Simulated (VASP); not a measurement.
Given:

```yaml
crystal:
  lattice:
    - [3.47179, 0.00000, 0.00000]
    - [-1.73590, 3.00666, 0.00000]
    - [0.00000, 0.00000, 6.22362]
  atoms:
    - { symbol: Be, position: [0.33333, 0.66667, 0.25000] }
    - { symbol: Be, position: [0.66667, 0.33333, 0.75000] }
    - { symbol: S, position: [0.66667, 0.33333, 0.25000] }
    - { symbol: S, position: [0.33333, 0.66667, 0.75000] }
```

All values below come from PBEsol GGA, VASP's PBE PAW potentials (set 64) (plane waves; VASP). Numerical set-up: 400 eV cut-off, 10×10×5 Γ-centred mesh, tetrahedra with Blöchl corrections, potentials Be S.

### Question
The job: BeS (relaxed from the layered h-BN type structure, space group P6_3/mmc), 4 atoms, PBEsol, static run, 400 eV, 10×10×5 Γ-centred mesh. Roughly how much core time does it take on a busy server core?

### Answer
About 8 core-seconds (one run on a shared machine, a rough figure). It had 42 irreducible k-points, 12 bands, up to 1202 plane waves and 13 electronic steps.

The structure was generated: BeS was put into the layered h-BN type type (P6_3/mmc), which need not be its known phase. It was relaxed first, which changed the volume by -24 %.
